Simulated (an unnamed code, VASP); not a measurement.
# Cross-check of SnSe2 (1T-SnSe2 monolayer) between VASP and the unnamed code

Wanted: the spread between two codes on one cell, functional and k mesh.

Method: plane waves, with VASP 6.6.1 beside it; band structure at PBE with D3(BJ), band structure at PBE with D3(BJ), spin-orbit coupling and single point at PBE with D3(BJ), in the unnamed code.

**1. Starting point**

The cell holds 3 atoms: 1 Sn and 2 Se. Cell: a = 3.821 Å, b = 3.821 Å, c = 22.000 Å, α = 90.0°, β = 90.0°, γ = 120.0°. Vacuum lies along c.

Coordinates:

```cif
data_structure
_symmetry_space_group_name_H-M 'P 1'
_symmetry_Int_Tables_number 1
_cell_length_a 3.8213
_cell_length_b 3.8213
_cell_length_c 22.0000
_cell_angle_alpha 90.000
_cell_angle_beta 90.000
_cell_angle_gamma 120.000
_cell_volume 278.21
loop_
_atom_site_label
_atom_site_type_symbol
_atom_site_fract_x
_atom_site_fract_y
_atom_site_fract_z
_atom_site_occupancy
Sn1 Sn 0.00000 0.00000 0.50000 1
Se2 Se 0.33333 0.66667 0.42717 1
Se3 Se 0.66667 0.33333 0.57283 1
```

**2. The unnamed code: band structure, PBE with D3(BJ)**

The unnamed code runs on its default PAW (the set named soft_2) files.

Levels along a path test the potential and the projectors away from the mesh points.

The input, input.yaml:

```yaml
crystal:
  lattice:
    - [3.8213108744, 0.0, 0.0]
    - [-1.9106554372, 3.309352293, 0.0]
    - [0.0, 0.0, 22.0]
  atoms:
    - { symbol: Sn, position: [0.0, 0.0, 0.5] }
    - { symbol: Se, position: [0.3333333333, 0.6666666667, 0.42716948] }
    - { symbol: Se, position: [0.6666666667, 0.3333333333, 0.57283052] }
hamiltonian:
  xc: pbe
  pseudopotentials: { kind: paw }
  dispersion: d3bj
kpoints:
  mp_grid: { grid: [9, 9, 1] }
  band_path:
    path:
      - [0.0, 0.0, 0.0]
      - [0.03846, 0.0, 0.0]
      - [0.07692, 0.0, 0.0]
      - [0.11538, 0.0, 0.0]
      - [0.15385, 0.0, 0.0]
      - [0.19231, 0.0, 0.0]
      - [0.26923, 0.0, 0.0]
      - [0.30769, 0.0, 0.0]
      - [0.34615, 0.0, 0.0]
      - [0.42308, 0.0, 0.0]
      - [0.46154, 0.0, 0.0]
      - [0.5, 0.0, 0.0]
      - [0.48718, 0.02564, 0.0]
      - [0.47436, 0.05128, 0.0]
      - [0.44872, 0.10256, 0.0]
      - [0.4359, 0.12821, 0.0]
      - [0.41026, 0.17949, 0.0]
      - [0.39744, 0.20513, 0.0]
      - [0.37179, 0.25641, 0.0]
      - [0.35897, 0.28205, 0.0]
      - [0.34615, 0.30769, 0.0]
      - [0.33333, 0.33333, 0.0]
      - [0.30769, 0.30769, 0.0]
      - [0.25641, 0.25641, 0.0]
      - [0.23077, 0.23077, 0.0]
      - [0.20513, 0.20513, 0.0]
      - [0.15385, 0.15385, 0.0]
      - [0.12821, 0.12821, 0.0]
      - [0.07692, 0.07692, 0.0]
      - [0.05128, 0.05128, 0.0]
      - [0.0, 0.0, 0.0]
    npoints: 1
scf:
  occupations: { method: gaussian, width: 0.03 }
  n_extra_bands: 7
efield:
  axis: 3
  dipole_correction: true
  ramp_width: 0.04
output:
  forces: true
  eigenvalues: true
  write_density: true
  write_potential: true
  elf: true
  volumetric_format: npy
```

Run with:

```bash
$ dft run input.yaml --threads 4 --pin off --max-ram 9216MiB --backend cpu --events-out ev --progress --plain --runs-dir out
```

Numbers of over 12 decimals in the logs are rounded to 6 here.

What it wrote:

```text
scf.n_extra_bands = 7 over 23 filled bands (N_el = 46.0): the run solves 30 bands
Engine: dft, aarch64-unknown-linux-gnu
Pseudopotentials: kind: paw
Pseudopotential: Sn, paw, valence charge 14, recommended cutoff 420 eV (normal), Sn.paw
Pseudopotential: Se, paw, valence charge 16, recommended cutoff 420 eV (normal), Se.paw
Functional definition: PBE
  parameter kappa = 0.804
  parameter beta = 0.066725
  exchange = pbe_x(kappa = kappa, mu = beta*pi^2/3)
  correlation = pbe_c(beta = beta)
Crystal: 3 atoms, lattice volume = 278.213 Å³
Basis set: ecut = 420 eV, 5413 PW (Γ), exchange–correlation on 54×54×300 points (8 copies of the dense FFT grid, shifted against one another)
Bands: 30, of which v1, the nominal top of the filled ones, is band 23 counted from 1 (22 counted from 0)
Symmetry: 6 space group operations
k-points: 12 of 81 (time reversal used)
Non-local potential: Sn, projectors of the file, l = 0: 2, l = 1: 2, l = 2: 2, l = 3: 2
Non-local potential: Se, projectors of the file, l = 0: 2, l = 1: 2, l = 2: 3, l = 3: 1
PAW form: soft (Blöchl's): semilocal exchange-correlation on the pseudo side does not see the compensation charge
PAW one-centre angular grid: Sn, 590 points (default); XC on 64 Gauss nodes
PAW one-centre angular grid: Se, 590 points (default); XC on 64 Gauss nodes
Initial density: superposition of atomic densities (neutral atoms: chi_scale 0, normalization atom), corrected by the library's trained network
Initial wavefunctions: pseudopotential atomic-orbital guess
Functional: x = pbe(κ = 0.804, μ = 0.219515), c = pbe(β = 0.066725)
SCF iter   1: F=—  HF=-16964.132858 eV  |F-HF|=—  |Δ(HF+E_count)|=         —  Δρ=8.49e-4  dr2=4.88e-3  ethr=1.77e-3  p=0.000 e·Å  D=4.58e-14 V/Å  ΔV_dip=-0.00 eV  dr2_dipole=4.84e-9  V_vac-E_F(+/−)=5.45/5.45 eV  ⟨swp⟩=8.2  Hψ=1785  notcnv=0  defer=3
efield: sawtooth ramp at fractional position 0.9800 (placed from the atoms, in the widest stretch of the axis that holds none; the zero of the levels goes with the place), width 0.0400; the density the first Hamiltonian is built on has a dipole p = 0.000 e·Å; the dipole correction subtracts the counter field D = 4.58e-14 V/Å, which shifts the + side's vacuum level by -0.00 eV against the − side's; the planar-averaged density in the ramp window peaks in size at 6.8e-6 e/Å³
preconditioner: auto → Resta (q_TF=auto, 2.021 Å⁻¹)  ε∞=1.7  [insulator: Δε(μ)=0.819 eV  Ē_g=10.443 eV  σ=0.030 eV  W_gap=1.00  n_scr=44 (ndim 8)  ℏωp=8.9 eV  f_vac=0.699  D(μ)=0.00/eV (n_scr^D=0)  ε∞_Penn≈1.7  vacuum switching on, ρ_ref=7.9e-3 e/Å³]
SCF iter   2: F=—  HF=-16964.134027 eV  |F-HF|=—  |Δ(HF+E_count)|=   1.17e-3  Δρ=4.84e-4  dr2=1.25e-3  ethr=1.06e-5  p=-0.000 e·Å  D=-2.48e-5 V/Å  ΔV_dip=0.00 eV  dr2_dipole=1.28e-8  V_vac-E_F(+/−)=5.53/5.53 eV  ⟨swp⟩=3.6  Hψ=952  notcnv=0  defer=29
SCF iter   3: F=—  HF=-16964.134090 eV  |F-HF|=—  |Δ(HF+E_count)|=   6.27e-5  Δρ=2.63e-4  dr2=1.51e-4  ethr=2.72e-6  p=0.000 e·Å  D=2.85e-6 V/Å  ΔV_dip=-0.00 eV  dr2_dipole=6.21e-9  V_vac-E_F(+/−)=5.52/5.52 eV  ⟨swp⟩=2.0  Hψ=412  notcnv=0  defer=29
SCF iter   4: F=—  HF=-16964.134567 eV  |F-HF|=—  |Δ(HF+E_count)|=   4.77e-4  Δρ=1.14e-4  dr2=3.88e-5  ethr=3.29e-7  p=-0.000 e·Å  D=-8.35e-5 V/Å  ΔV_dip=0.00 eV  dr2_dipole=6.14e-7  V_vac-E_F(+/−)=5.54/5.53 eV  ⟨swp⟩=2.4  Hψ=535  notcnv=0  defer=29
SCF iter   5: F=—  HF=-16964.134532 eV  |F-HF|=—  |Δ(HF+E_count)|=   3.52e-5  Δρ=4.72e-5  dr2=1.12e-5  ethr=8.43e-8  p=0.000 e·Å  D=1.21e-4 V/Å  ΔV_dip=-0.00 eV  dr2_dipole=1.15e-6  V_vac-E_F(+/−)=5.54/5.54 eV  ⟨swp⟩=2.0  Hψ=486  notcnv=0  defer=29
SCF iter   6: F=—  HF=-16964.134535 eV  |F-HF|=—  |Δ(HF+E_count)|=   3.69e-6  Δρ=4.31e-5  dr2=4.75e-5  ethr=2.43e-8  p=-0.001 e·Å  D=-3.89e-4 V/Å  ΔV_dip=0.01 eV  dr2_dipole=1.23e-5  V_vac-E_F(+/−)=5.54/5.53 eV  ⟨swp⟩=2.0  Hψ=490  notcnv=0  defer=29  recentre
SCF iter   7: F=—  HF=-16964.134529 eV  |F-HF|=—  |Δ(HF+E_count)|=   5.95e-6  Δρ=6.12e-6  dr2=1.17e-7  ethr=2.43e-8  p=0.000 e·Å  D=6.01e-6 V/Å  ΔV_dip=-0.00 eV  dr2_dipole=2.61e-9  V_vac-E_F(+/−)=5.54/5.54 eV  ⟨swp⟩=2.0  Hψ=378  notcnv=0  defer=29
SCF iter   8: F=-16964.134529 eV  HF=-16964.134529 eV  |F-HF|=1.78e-8  |Δ(HF+E_count)|=   8.51e-8  Δρ=3.29e-6  dr2=4.03e-8  ethr=2.17e-10  p=0.000 e·Å  D=9.74e-7 V/Å  ΔV_dip=-0.00 eV  dr2_dipole=1.50e-11  V_vac-E_F(+/−)=5.54/5.54 eV  ⟨swp⟩=19.2  Hψ=3069  notcnv=0
SCF 1 converged in 8 iterations: F = -16964.134529 eV  dr2 = 4.03e-8
  greatest PAW one-centre occupation: 1.000 electrons in one spin orbital (limit 2), on the Se atom at site 1 (counted from 0), in its partial waves of l = 2
NSCF: frozen V_eff on 31 k-points
efield: sawtooth ramp at fractional position 0.9800 (kept from the solve that this one continues, or follows in the run), width 0.0400; the density the first Hamiltonian is built on has a dipole p = 0.000 e·Å; the dipole correction subtracts the counter field D = 9.74e-7 V/Å, which shifts the + side's vacuum level by -0.00 eV against the − side's; the planar-averaged density in the ramp window peaks in size at 6.7e-6 e/Å³
SCF converged after 8 iterations
Free energy (F): -16964.134529 eV
Harris-Foulkes:  -16964.134529 eV  (|F-HF|=1.78e-8)
Internal energy: -16964.134529 eV  (E = F + TS)
E sigma→0 (E₀):  -16964.134529 eV
Fermi energy:    -1.657252 eV
Dipole field:    D = 0.000005 V/Å  (p = 0.000008 e·Å, saw-weighted, corrected)
Work function:   Φ+ = 5.5404 eV   Φ− = 5.5405 eV
Levels:          The Fermi level and band energies are counted from a zero that moves with the ramp; work functions are not
--- Per-component energies (eV) ---
  E_band       = -1320.143783
  E_kinetic    = 423.868551
  E_local      = -39184.120830  (includes V_loc(G=0)·N_el)
  E_nonlocal   = -1222.408383
  E_hartree    = 19439.020449
  E_xc         = -589.187770
  E_vxc        = -290.431109  (∫ρ·V_xc dr)
  E_paw        = -7963.857677  (= ΣΔE_a)
  E_vpaw       = 74.905045  (= ΣTr[D̂ρ^β])
  E_aug_tail   = -0.001212  (compensation charges beyond the density's cutoff)
  E_efield     = 0.000000  (sawtooth field / dipole correction)
  E_vefield    = 0.000000  (∫n·V_field dr)
  E_ewald      = 12133.311391
  E_disp       = -0.759047  (pairwise vdW)
  E_smearing   = -0.000000  (= −TS)
  E_closure    = -0.000000  (closes the sum)
  Σ components = -16964.134529   (vs F -16964.134529, Δ=0.00e0)
--- Forces (eV/Å), atoms counted from 1 ---
  atom   1  Sn     0.00000000    -0.00000000    -0.00000049
  atom   2  Se     0.00000000     0.00000000     0.00754645
  atom   3  Se     0.00000000    -0.00000000    -0.00754645
  max |Σ_I F_I| component: 4.78e-7 eV/Å
--- Band table (eV; the first three rows and the last of 12) ---
  k-point 0: bands = [... 19 lower, -2.5261, -2.5261, -2.1397, -2.1397, -0.4687, 1.0585, 2.5618, 2.5618, ... 3 higher]
  k-point 1: bands = [... 19 lower, -3.2146, -2.8922, -2.7452, -2.0664, 0.0737, 1.6705, 2.4220, 2.8350, ... 3 higher]
  k-point 2: bands = [... 19 lower, -3.7906, -3.4763, -3.0069, -2.1407, -0.0552, 1.9411, 3.3026, 3.3469, ... 3 higher]
  k-point 11: bands = [... 19 lower, -5.7228, -5.3592, -2.9689, -2.9689, -0.2963, 3.1204, 3.1204, 4.5043, ... 3 higher]
```

The job ended after 6.2 s (4 threads of Arm Neoverse V1, shared host; peak memory 0.6 GiB).

**3. VASP: band structure, PBE with D3(BJ)**

The same cell, functional, mesh and smearing now go to VASP, with its own data sets and cutoff.

Lines of VASP's logs that name or quote its potential files are left out.

The input, INCAR:

```
SYSTEM = SnSe2
PREC = Normal
ENCUT = 350
EDIFF = 1E-06
NELM = 120
ISMEAR = 0
SIGMA = 0.03
LREAL = .FALSE.
ALGO = Fast
GGA = PE
IVDW = 12
NBANDS = 14
LORBIT = 11
LWAVE = .FALSE.
LCHARG = .TRUE.
IDIPOL = 3
LDIPOL = .TRUE.
DIPOL = 0.5 0.5 0.5
LVHAR = .TRUE.
LVACPOTAV = .TRUE.
NEDOS = 1500
LELF = .TRUE.
```

The input, POSCAR:

```
SnSe2
1.0
    3.8213108744      0.0000000000      0.0000000000
   -1.9106554372      3.3093522930      0.0000000000
    0.0000000000      0.0000000000     22.0000000000
Sn Se
1 2
Direct
    0.0000000000      0.0000000000      0.5000000000
    0.3333333333      0.6666666667      0.4271694800
    0.6666666667      0.3333333333      0.5728305200
```

The input, KPOINTS:

```
Automatic mesh
0
Gamma
9 9 1
0 0 0
```

The input, KPOINTS_OPT:

```
Line mode
14
Line-mode
Reciprocal
  0.00000000   0.00000000   0.00000000 GAMMA
  0.50000000   0.00000000   0.00000000 M

  0.50000000   0.00000000   0.00000000 M
  0.33333333   0.33333333   0.00000000 K

  0.33333333   0.33333333   0.00000000 K
  0.00000000   0.00000000   0.00000000 GAMMA
```

Potentials, in the order of the species: Sn and Se (PBE family, release 64).

Run with:

```bash
$ mpirun -np 4 vasp_std
```

What it wrote:

```text
[banner, memory and clock lines left out]
running    4 mpi-ranks, on    1 nodes
 distrk:  each k-point on    4 cores,    1 groups
 distr:  one band on    1 cores,    4 groups

 POSCAR found type information on POSCAR SnSe
 POSCAR found :  2 types and       3 ions
 LDA part: xc-table for (Slater+PW92), standard interpolation
|                                                                             |
|           W    W    AA    RRRRR   N    N  II  N    N   GGGG   !!!           |
|           W    W   A  A   R    R  NN   N  II  NN   N  G    G  !!!           |
|           W    W  A    A  R    R  N N  N  II  N N  N  G       !!!           |
|           W WW W  AAAAAA  RRRRR   N  N N  II  N  N N  G  GGG   !            |
|           WW  WW  A    A  R   R   N   NN  II  N   NN  G    G                |
|           W    W  A    A  R    R  N    N  II  N    N   GGGG   !!!           |
|                                                                             |
|     The number of bands has been changed from the values supplied in        |
|     The orbitals not found in the WAVECAR file will be initialized with     |
|     random numbers, which is usually adequate. For correlated               |
|     calculations, however, you should redo the groundstate calculation.     |
|     I found NBANDS = 14. Now, NBANDS = 16.                                  |
|                                                                             |

 POSCAR, INCAR and KPOINTS ok, starting setup
 FFT: planning ... GRIDC
 FFT: planning ... GRID_SOFT
 FFT: planning ... GRID
 WAVECAR not read
 entering main loop
       N       E                     dE             d eps       ncg     rms          rms(c)
DAV:   1     0.947921888940E+02    0.94792E+02   -0.37842E+03   384   0.505E+02
DAV:   2    -0.118079212972E+01   -0.95973E+02   -0.86762E+02   632   0.114E+02
DAV:   3    -0.119626459497E+02   -0.10782E+02   -0.10614E+02   480   0.460E+01
DAV:   4    -0.121917011780E+02   -0.22906E+00   -0.22858E+00   488   0.806E+00
DAV:   5    -0.121950456896E+02   -0.33445E-02   -0.33444E-02   472   0.968E-01    0.489E+00
RMM:   6    -0.119290395829E+02    0.26601E+00   -0.26897E-01   459   0.202E+00    0.299E+00
RMM:   7    -0.118884871185E+02    0.40552E-01   -0.20180E-01   460   0.189E+00    0.666E-01
RMM:   8    -0.118801261152E+02    0.83610E-02   -0.18691E-02   463   0.697E-01    0.134E-01
RMM:   9    -0.118800998315E+02    0.26284E-04   -0.16716E-03   499   0.270E-01    0.636E-02
RMM:  10    -0.118801375646E+02   -0.37733E-04   -0.27664E-04   506   0.106E-01    0.233E-02
RMM:  11    -0.118801558049E+02   -0.18240E-04   -0.10654E-04   483   0.593E-02    0.112E-02
RMM:  12    -0.118801948892E+02   -0.39084E-04   -0.41397E-05   502   0.317E-02    0.812E-03
RMM:  13    -0.118802735625E+02   -0.78673E-04   -0.23566E-05   495   0.201E-02    0.127E-02
RMM:  14    -0.118803188506E+02   -0.45288E-04   -0.81416E-06   471   0.108E-02    0.405E-03
RMM:  15    -0.118803414728E+02   -0.22622E-04   -0.37035E-06   459   0.653E-03    0.241E-03
RMM:  16    -0.118803611227E+02   -0.19650E-04   -0.16221E-06   432   0.510E-03    0.302E-03
RMM:  17    -0.118803629044E+02   -0.17817E-05   -0.25305E-07   384   0.204E-03    0.140E-03
RMM:  18    -0.118803671811E+02   -0.42767E-05   -0.26254E-07   386   0.174E-03    0.416E-04
RMM:  19    -0.118803673446E+02   -0.16353E-06   -0.27729E-08   275   0.915E-04
|                                                                             |
|           W    W    AA    RRRRR   N    N  II  N    N   GGGG   !!!           |
|           W    W   A  A   R    R  NN   N  II  NN   N  G    G  !!!           |
|           W    W  A    A  R    R  N N  N  II  N N  N  G       !!!           |
|           W WW W  AAAAAA  RRRRR   N  N N  II  N  N N  G  GGG   !            |
|           WW  WW  A    A  R   R   N   NN  II  N   NN  G    G                |
|           W    W  A    A  R    R  N    N  II  N    N   GGGG   !!!           |
|                                                                             |
|     Did not find any points to average over, which means that no vacuum     |
|     field-free region was found. Please increase the size of  your cell     |
|     in the dimension of the dipole correction to obtain accurate            |
|     workfunction values.                                                    |
|                                                                             |

   1 F= -.12639343E+02 E0= -.12639343E+02  d E =-.457726E-11
 Start KPOINTS_OPT (optional k-point list driver)
k-point batch [1-12\42]
       N       E                     dE             ncg
DAV:   1    -0.382007194333E+03   -0.21356E+04      384
DAV:   2    -0.143006688227E+04   -0.10481E+04      656
DAV:   3    -0.155245070001E+04   -0.12238E+03      536
DAV:   4    -0.155466094252E+04   -0.22102E+01      424
DAV:   5    -0.155469599050E+04   -0.35048E-01      488
DAV:   6    -0.155469697104E+04   -0.98054E-03      440
DAV:   7    -0.155469700747E+04   -0.36439E-04      528
DAV:   8    -0.155469700904E+04   -0.15684E-05      344
DAV:   9    -0.155469700915E+04   -0.10741E-06      248
[...]
k-point batch [37-42\42]
       N       E                     dE             ncg
DAV:   1     0.163579566624E+04   -0.43897E+03      192
DAV:   2     0.115775990469E+04   -0.47804E+03      304
DAV:   3     0.109677601642E+04   -0.60984E+02      272
DAV:   4     0.109568072231E+04   -0.10953E+01      192
DAV:   5     0.109566084504E+04   -0.19877E-01      256
DAV:   6     0.109566022485E+04   -0.62019E-03      240
DAV:   7     0.109566020068E+04   -0.24171E-04      264
DAV:   8     0.109566019957E+04   -0.11013E-05      240
DAV:   9     0.109566019953E+04   -0.45532E-07      120
```

Parts of OUTCAR (step 3):

```text
ion  position               nearest neighbor table
   1  0.000  0.000  0.500-   2 2.73   3 2.73   3 2.73   2 2.73   3 2.73   2 2.73
   2  0.333  0.667  0.427-   1 2.73   1 2.73   1 2.73
   3  0.667  0.333  0.573-   1 2.73   1 2.73   1 2.73

  LATTYP: Found a hexagonal cell.
 ALAT       =     3.8213108744
 C/A-ratio  =     5.7571866627

 Subroutine GETGRP returns: Found 12 space group operations
 (whereof 12 operations were pure point group operations)

The static configuration has the point symmetry D_3d.

 Found     12 irreducible k-points:

   k-points           NKPTS =     12   k-points in BZ     NKDIM =     12   number of bands    NBANDS=     16

   dimension x,y,z NGX =    18 NGY =   18 NGZ =  108
   dimension x,y,z NGXF=    36 NGYF=   36 NGZF=  216

   ENCUT  =  350.0 eV  25.72 Ry    5.07 a.u.   5.83  5.83 33.56*2*pi/ulx,y,z

   NELECT =      16.0000    total number of electrons

 k-points in reciprocal lattice and weights: Automatic mesh
   0.00000000  0.00000000  0.00000000       0.012
   0.11111111  0.00000000  0.00000000       0.074
   0.22222222 -0.00000000  0.00000000       0.074
   0.33333333  0.00000000  0.00000000       0.074
   0.44444444 -0.00000000  0.00000000       0.074
   0.11111111  0.11111111  0.00000000       0.074
   0.22222222  0.11111111  0.00000000       0.148
   0.33333333  0.11111111  0.00000000       0.148
   0.44444444  0.11111111  0.00000000       0.074
   0.22222222  0.22222222  0.00000000       0.074
   0.33333333  0.22222222  0.00000000       0.148
   0.33333333  0.33333333  0.00000000       0.025

 dipolmoment           0.000000      0.000000      0.000000 electrons x Angstroem

 average (electrostatic) potential at core
       1 -52.5208       2 -60.8499       3 -60.8499

 E-fermi :  -3.2971

 k-point     1 :       0.0000    0.0000    0.0000
  band No.  band energies     occupation
    ...
      4      -4.6275      2.00000
      5      -3.8883      2.00000
      6      -3.8883      2.00000
      7      -3.5043      2.00000
      8      -3.5042      2.00000
      9      -1.8332      0.00000
     10      -0.3073      0.00000
     11       1.1953      0.00000
     12       1.1953      0.00000
     13       2.1103      0.00000
    ...

 k-point     2 :       0.1111    0.0000    0.0000
  band No.  band energies     occupation
    ...
      4      -4.8827      2.00000
      5      -4.5696      2.00000
      6      -4.2565      2.00000
      7      -4.1114      2.00000
      8      -3.4293      2.00000
      9      -1.2888      0.00000
     10       0.3054      0.00000
     11       1.0582      0.00000
     12       1.4692      0.00000
     13       2.2852      0.00000
    ...

 k-point     3 :       0.2222   -0.0000    0.0000
  band No.  band energies     occupation
    ...
      4      -6.2565      2.00000
      5      -5.1548      2.00000
      6      -4.8416      2.00000
      7      -4.3660      2.00000
      8      -3.5034      2.00000
      9      -1.4172      0.00000
     10       0.5771      0.00000
     11       1.9402      0.00000
     12       1.9826      0.00000
     13       2.5567      0.00000
    ...

 Edisp (eV)   -0.75898

  Total      -0.02678    -0.02678    -0.05466     0.00000     0.00000     0.00000
  in kB      -0.15420    -0.15420    -0.31478     0.00000     0.00000     0.00000
  external pressure =       -0.21 kB  Pullay stress =        0.00 kB

  energy-cutoff  :      350.00
  volume of cell :      278.21
      direct lattice vectors                 reciprocal lattice vectors
     3.821310874  0.000000000  0.000000000     0.261690303  0.151086967  0.000000000
    -1.910655437  3.309352293  0.000000000     0.000000000  0.302173934  0.000000000
     0.000000000  0.000000000 22.000000000     0.000000000  0.000000000  0.045454545

 POSITION                                       TOTAL-FORCE (eV/Angst)
 -----------------------------------------------------------------------------------
      0.00000      0.00000     11.00000         0.000000      0.000000      0.000000
     -0.00000      2.20623      9.39773         0.000000     -0.000000      0.011802
      1.91066      1.10312     12.60227        -0.000000      0.000000     -0.011802
 -----------------------------------------------------------------------------------
    total drift:                               -0.000000     -0.000000      0.000000

  FREE ENERGIE OF THE ION-ELECTRON SYSTEM (eV)
  ---------------------------------------------------
  free  energy   TOTEN  =       -12.6393427486 eV

  energy  without entropy=      -12.6393427486  energy(sigma->0) =      -12.63934275

 vacuum level on the upper side and lower side of the slab         2.530         2.530

 total charge
# of ion       s       p       d       tot
------------------------------------------
    1        1.270   1.494   0.312   3.076
    2        1.484   2.306   0.024   3.814
    3        1.484   2.306   0.024   3.814
--------------------------------------------------
tot          4.237   6.106   0.360  10.703

[... 3 further parts left out ...]
```

The data set Sn keeps the semicore shell frozen, which is cheaper and a little less accurate.

(Continued in part 2 of 2.)

[Lines on the potential files, build, host, timing and source positions are cut from VASP's logs without a mark.]

[Logs are printed without paths, hosts, clocks, repeated set-up lines and the standing remarks that a program may print on its own settings, such as how far it seeks lower states.]

[Hosts, paths, dates, database ids (printed as entryN), source tags and the programs' standing remarks are cut or masked in the printed files.]
